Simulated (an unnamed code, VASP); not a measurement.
# Tl2OsF6: VASP beside the unnamed code, part 2 of 2

Wanted: the spread between two codes on one cell, functional and k mesh. The cell is generated by rule, not measured, and may not be a known phase. The two relaxations start from unlike cells of this crystal (the structure described is the unnamed code's start), so only their ends are compared.

VASP 6.6.1 and the unnamed code.

So far: The starting structure; VASP: relaxation of cell and atoms, PBEsol.

The structure was built from a prototype and need not be the compound's stable phase.

## 3. The unnamed code: relaxation of cell and atoms, PBEsol

Level of this step: the unnamed code beside VASP: Kohn-Sham DFT, plane waves, PBEsol (unnamed code).

The unnamed code runs on its default PAW (the set named soft_2) files.

Its own start cell and the same functional, mesh and smearing now go to the unnamed code, which takes its cutoff from its data sets.

input.yaml reads:

```yaml
crystal:
  lattice:
    - [0.0, 4.3682228515, 4.3682228515]
    - [4.3682228515, 0.0, 4.3682228515]
    - [4.3682228515, 4.3682228515, 0.0]
  atoms:
    - { symbol: Tl, position: [0.25, 0.25, 0.25] }
    - { symbol: Tl, position: [0.75, 0.75, 0.75] }
    - { symbol: Os, position: [0.0, 0.0, 0.0] }
    - { symbol: F, position: [0.2380830913, 0.2380830913, 0.7619169087] }
    - { symbol: F, position: [0.7619169087, 0.7619169087, 0.2380830913] }
    - { symbol: F, position: [0.2380830913, 0.7619169087, 0.2380830913] }
    - { symbol: F, position: [0.7619169087, 0.2380830913, 0.7619169087] }
    - { symbol: F, position: [0.7619169087, 0.2380830913, 0.2380830913] }
    - { symbol: F, position: [0.2380830913, 0.7619169087, 0.7619169087] }
kpoints:
  mp_grid: { grid: [4, 4, 4] }
hamiltonian:
  xc: pbesol
scf:
  occupations: { method: fermi_dirac, width: 0.02 }
relax:
  f_tol: 0.01
  max_steps: 80
  cell: {}
```

Command:

```console
$ dft run input.yaml --threads 4 --pin off --max-ram 14745MiB --backend cpu --events-out ev --progress --plain --runs-dir out
```

Numbers of over 12 decimals in the logs are rounded to 6 here.

The log of the run:

```text
Engine: dft, aarch64-unknown-linux-gnu
Pseudopotentials: kind: paw
Pseudopotential: Tl, paw, valence charge 13, recommended cutoff 420 eV (normal), Tl.paw
Pseudopotential: Os, paw, valence charge 16, recommended cutoff 420 eV (normal), Os.paw
Pseudopotential: F, paw, valence charge 7, recommended cutoff 420 eV (normal), F.paw
Functional definition: PBEsol
  exchange = pbesol_x
  correlation = pbesol_c
Crystal: 9 atoms, lattice volume = 166.703 Å³
Basis set: ecut = 420 eV, 3287 PW (Γ), exchange–correlation on 90×90×90 points (8 copies of the dense FFT grid, shifted against one another)
Bands: 51, of which v1, the nominal top of the filled ones, is band 42 counted from 1 (41 counted from 0)
Symmetry: 48 space group operations
Space group: Fm-3m (ITA 225), of the structure as read, at distance tolerance 5.5e-5 Å
k-points: 8 of 64
Non-local potential: Tl, projectors of the file, l = 0: 2, l = 1: 2, l = 2: 2, l = 3: 1
Non-local potential: Os, projectors of the file, l = 0: 3, l = 1: 2, l = 2: 2, l = 3: 1
Non-local potential: F, projectors of the file, l = 0: 2, l = 1: 2, l = 2: 1
PAW form: soft (Blöchl's): semilocal exchange-correlation on the pseudo side does not see the compensation charge
PAW frozen core: Tl, regenerated for the run's functional, and the local potential with it (the file was generated under x = pbe(κ = 0.804, μ = 0.219515), c = pbe(β = 0.066725))
PAW frozen core: Os, regenerated for the run's functional, and the local potential with it (the file was generated under x = pbe(κ = 0.804, μ = 0.219515), c = pbe(β = 0.066725))
PAW frozen core: F, regenerated for the run's functional, and the local potential with it (the file was generated under x = pbe(κ = 0.804, μ = 0.219515), c = pbe(β = 0.066725))
PAW one-centre angular grid: Tl, 590 points (default); XC on 64 Gauss nodes
PAW one-centre angular grid: Os, 590 points (default); XC on 64 Gauss nodes
PAW one-centre angular grid: F, 110 points (default); XC on 64 Gauss nodes
Initial density: superposition of atomic densities (neutral atoms: chi_scale 0, normalization atom), corrected by the library's trained network
Initial wavefunctions: pseudopotential atomic-orbital guess
Functional: x = pbesol(κ = 0.804, μ = 0.123457), c = pbesol(β = 0.046)
SCF iter   1: F=—  HF=-38642.184431 eV  |F-HF|=—  |Δ(HF+E_count)|=         —  Δρ=1.59e-2  dr2=3.42e-1  ethr=1.77e-3  ⟨swp⟩=6.0  Hψ=1355  notcnv=0  defer=1
preconditioner: auto → LDOS  [metal: Δε(μ)=0.022 eV  Ē_g=12.114 eV  σ=0.020 eV  W_gap=0.26  n_scr=50 (ndim 8)  ℏωp=25.1 eV  f_vac=0.118  D(μ)=40.70/eV (n_scr^D=868)  β→1.0]
SCF iter   2: F=—  HF=-38642.126063 eV  |F-HF|=—  |Δ(HF+E_count)|=   5.84e-2  Δρ=7.38e-3  dr2=1.01e-1  ethr=4.08e-4  ⟨swp⟩=2.1  Hψ=666  notcnv=0  defer=23
SCF iter   3: F=—  HF=-38642.128306 eV  |F-HF|=—  |Δ(HF+E_count)|=   2.24e-3  Δρ=6.74e-3  dr2=9.73e-2  ethr=1.21e-4  ⟨swp⟩=2.9  Hψ=650  notcnv=0  defer=23
SCF iter   4: F=—  HF=-38642.124487 eV  |F-HF|=—  |Δ(HF+E_count)|=   3.82e-3  Δρ=4.92e-3  dr2=6.88e-2  ethr=1.16e-4  ⟨swp⟩=2.0  Hψ=424  notcnv=0  defer=23
SCF iter   5: F=—  HF=-38642.123098 eV  |F-HF|=—  |Δ(HF+E_count)|=   1.39e-3  Δρ=4.26e-3  dr2=5.65e-2  ethr=8.20e-5  ⟨swp⟩=1.0  Hψ=385  notcnv=0  defer=23
SCF iter   6: F=—  HF=-38642.114549 eV  |F-HF|=—  |Δ(HF+E_count)|=   8.55e-3  Δρ=2.06e-3  dr2=1.09e-2  ethr=6.73e-5  ⟨swp⟩=2.0  Hψ=461  notcnv=0  defer=23
SCF iter   7: F=—  HF=-38642.112765 eV  |F-HF|=—  |Δ(HF+E_count)|=   1.78e-3  Δρ=3.09e-4  dr2=2.00e-4  ethr=1.29e-5  ⟨swp⟩=2.0  Hψ=529  notcnv=0  defer=23
SCF iter   8: F=—  HF=-38642.112780 eV  |F-HF|=—  |Δ(HF+E_count)|=   1.56e-5  Δρ=5.74e-5  dr2=4.93e-6  ethr=2.38e-7  ⟨swp⟩=2.0  Hψ=726  notcnv=0  defer=23
SCF iter   9: F=—  HF=-38642.112908 eV  |F-HF|=—  |Δ(HF+E_count)|=   1.28e-4  Δρ=7.49e-6  dr2=6.20e-8  ethr=1.19e-10  ⟨swp⟩=3.0  Hψ=1832  notcnv=0
SCF iter  10: F=-38642.112908 eV  HF=-38642.112908 eV  |F-HF|=1.96e-9  |Δ(HF+E_count)|=   5.42e-8  Δρ=1.27e-6  dr2=2.13e-9  ethr=7.38e-11  ⟨swp⟩=2.0  Hψ=1245  notcnv=0
SCF 1 converged in 10 iterations: F = -38642.112908 eV  dr2 = 2.13e-9
  greatest PAW one-centre occupation: 1.000 electrons in one spin orbital (limit 2), on the Os atom at site 2 (counted from 0), in its partial waves of l = 0
relax step   1: F+E_penalty+E_count = -38642.11290815 eV  Δ(F+E_penalty+E_count) = +0.000e0 eV  max|allowed force component| = 2.290e0 eV/Å  Δτ_max = 0.0000 Å  P = -9.920 GPa  Ω = 166.703 Å³  (10 SCF iters, dr2 threshold 1.00e-7 eV, accepted)
[...]
relax step   8: F+E_penalty+E_count = -38643.17161765 eV  Δ(F+E_penalty+E_count) = +5.457e-3 eV  max|allowed force component| = 1.908e-4 eV/Å  Δτ_max = 0.0000 Å  P = -0.061 GPa  Ω = 156.851 Å³  stress off target by 6.09e-2 GPa  SCF on the basis re-selected at this cell (its energy is not comparable with the rows above)  (9 SCF iters)
[...]
relax step   9: F+E_penalty+E_count = -38643.17302398 eV  Δ(F+E_penalty+E_count) = -1.406e-3 eV  max|allowed force component| = 7.529e-5 eV/Å  Δτ_max = 0.0017 Å  P = -0.004 GPa  Ω = 156.443 Å³  energy of the carried Pulay correction = +1.324e-3 eV  (9 SCF iters, dr2 threshold 9.27e-9 eV, accepted)
[...]
relax step  10: F+E_penalty+E_count = -38643.17216752 eV  Δ(F+E_penalty+E_count) = +8.565e-4 eV  max|allowed force component| = 9.160e-5 eV/Å  Δτ_max = 0.0000 Å  P = -0.008 GPa  Ω = 156.443 Å³  stress off target by 8.22e-3 GPa  SCF on the basis re-selected at this cell (its energy is not comparable with the rows above)  (8 SCF iters)
basis re-selected at this cell: Δ(F+E_penalty+E_count) = +8.565e-4 eV, ΔP = -0.005 GPa vs the last step (what re-selecting the basis moved, of the pressure what is left beyond the Pulay correction that the steps carried, after the strain that the cell walked since its last selection, with what the two solves' SCF thresholds leave and, on support functions, any second-order correction that the steps lacked; it is no m [...]
SCF converged after 8 iterations
Free energy (F): -38643.172168 eV
Harris-Foulkes:  -38643.172168 eV  (|F-HF|=5.09e-11)
Internal energy: -38643.124451 eV  (E = F + TS)
E sigma→0 (E₀):  -38643.148309 eV
Entropy (-TS):   -0.047717 eV (-5.302 meV/atom)
Fermi energy:    6.268695 eV
--- Per-component energies (eV) ---
  E_band       = -642.634524
  E_kinetic    = 2454.595031
  E_local      = -8128.541794  (includes V_loc(G=0)·N_el)
  E_nonlocal   = 1084.403186
  E_hartree    = 3129.269358
  E_xc         = -1189.367660
  E_vxc        = -1168.631524  (∫ρ·V_xc dr)
  E_paw        = -30069.593778  (= ΣΔE_a)
  E_vpaw       = -1143.010449  (= ΣTr[D̂ρ^β])
  E_aug_tail   = 0.012056  (compensation charges beyond the density's cutoff)
  E_ewald      = -5924.479968
  E_core_change = 0.579119  (= ΣΔE_core)
  E_smearing   = -0.047717  (= −TS)
  E_closure    = 0.000000  (closes the sum)
  Σ components = -38643.172168   (vs F -38643.172168, Δ=0.00e0)
--- Forces (eV/Å), atoms counted from 1 ---
  atom   1  Tl     0.00000000    -0.00000000    -0.00000000
  atom   2  Tl    -0.00000000     0.00000000     0.00000000
  atom   3  Os     0.00000000    -0.00000000    -0.00000000
  atom   4  F     -0.00000000     0.00000000    -0.00009160
  atom   5  F      0.00000000    -0.00000000     0.00009160
  atom   6  F     -0.00000000    -0.00009160    -0.00000000
  atom   7  F      0.00000000     0.00009160     0.00000000
  atom   8  F     -0.00009160     0.00000000     0.00000000
  atom   9  F      0.00009160    -0.00000000    -0.00000000
  max |Σ_I F_I| component: 7.14e-18 eV/Å
--- Stress (GPa, compression-positive) ---
       -0.008219       0.000000      -0.000000
        0.000000      -0.008219      -0.000000
       -0.000000      -0.000000      -0.008219
  P = ⅓ Tr σ = -0.0082 GPa (-0.082 kbar)
--- Relaxed structure (7 steps of the walk, 7 accepted, 3 SCFs on fresh bases) ---
  F+E_penalty+E_count = -38643.17216752 eV   max|allowed force component| = 9.160e-5 eV/Å   (the final SCF, on the basis selected at the relaxed cell)
  cell:  # Å, volume = 156.4425 Å³
    - [0, 4.276695, 4.276695]
    - [4.276695, 0, 4.276695]
    - [4.276695, 4.276695, 0]
  atoms:
    - { symbol: Tl, position: [0.25, 0.25, 0.25] }
    - { symbol: Tl, position: [0.75, 0.75, 0.75] }
    - { symbol: Os, position: [1.723625833509416e-18, 0, -5.322556573877088e-19] }
    - { symbol: F, position: [0.227551, 0.227551, 0.772449] }
    - { symbol: F, position: [0.772449, 0.772449, 0.227551] }
    - { symbol: F, position: [0.227551, 0.772449, 0.227551] }
    - { symbol: F, position: [0.772449, 0.227551, 0.772449] }
    - { symbol: F, position: [0.772449, 0.227551, 0.227551] }
    - { symbol: F, position: [0.227551, 0.772449, 0.772449] }
```

Run time: 9.6 s. Hardware: 4 threads of Arm Neoverse V2, shared host; peak memory 0.57 GiB.

## 4. Differences

Known differences besides the potentials themselves: the data sets hold 84 valence electrons in the unnamed code (on its default PAW (the set named soft_2) files) and 76 in VASP; the cutoff is 420 eV in the unnamed code and 600 eV in VASP; the unnamed code makes its cores anew for this functional, VASP keeps those of its PBE data sets; the unnamed code adds a Pulay correction to the stress that steers its cell, VASP none. Total energies have different zeros and are not compared.

Compared:

```
                                         quantity  unnamed   VASP  difference
                                      volume (Å³)  156.44  154.24     +1.43 %
edge a after relaxation, in the typed setting (Å)   6.048   6.020     +0.47 %
```

## 5. Other set-ups

Further runs change the set-up of one program: the unnamed code's method, potentials or start, or VASP's data sets, cutoff or form of LDA. The table gives the unnamed code less VASP for each quantity, since a change that brings one quantity closer may part another.

```
                                         run  volume (%)  edge a after relaxation, in the typed setting (%)
                                    as above         1.4                                               0.47
VASP with the data sets Tl_d, Os_sv_GW and F         1.7                                               0.57
```

## 6. Outcome

| Property | Result |
| --- | --- |
| difference in volume (relaxation of cell and atoms, PBEsol) | 1.4 % |

In words: The difference in volume is 1.4 % (relaxation of cell and atoms, PBEsol), beyond the 1.2 % picked in this series as the mark of a large difference, as far as the stopping tolerances let one tell. The data sets hold unlike numbers of valence electrons (84 in the unnamed code and 76 in VASP), so part of the differences may come from the potentials. For relaxation of cell and atoms, PBEsol, no further run moves any of the tabulated differences by more than a quarter of its size. How closely two codes agree says nothing of how well the functional describes the real material.

[Lines on the potential files, build, host, timing and source positions are cut from VASP's logs without a mark.]

[Logs are printed without paths, hosts, clocks, repeated set-up lines and the standing remarks that a program may print on its own settings, such as how far it seeks lower states.]

[Hosts, paths, dates, database ids (printed as entryN), source tags and the programs' standing remarks are cut or masked in the printed files.]

[VASP runs that did not converge can be left out without a line of their own.]
